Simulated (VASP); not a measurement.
A 63-atom supercell of AlAs (zinc blende) holds Al vacancy in charge state +0. It is relaxed twice with PBE, with the total moment held at 1 and at 3 μB, and the energies are then computed with HSE06 at these fixed positions. Method for the energies: HSE06 screened hybrid, VASP's PBE PAW potentials (set 64) (plane waves; VASP). Run with PREC = Normal, LREAL = Auto, ISYM = 0, EDIFF = 1E-5, 400 eV cut-off, 1×1×1 Γ-centred mesh, Gaussian smearing of 0.050 eV, potentials Al As.

The supercell is sampled at Γ alone, which is coarse: total energies, pressure and levels can be off, energies of defects by several tenths of an eV.

Q: Which spin state lies lower, and by how much?

A: The state with 3 μB lies lower, by 0.21 eV in this cell at Γ alone. That is no more than the error such sampling can bring.

The cell is a supercell with a defect, built from AlAs (zinc blende). The cell's shape and the atoms' positions come from PBE relaxations.
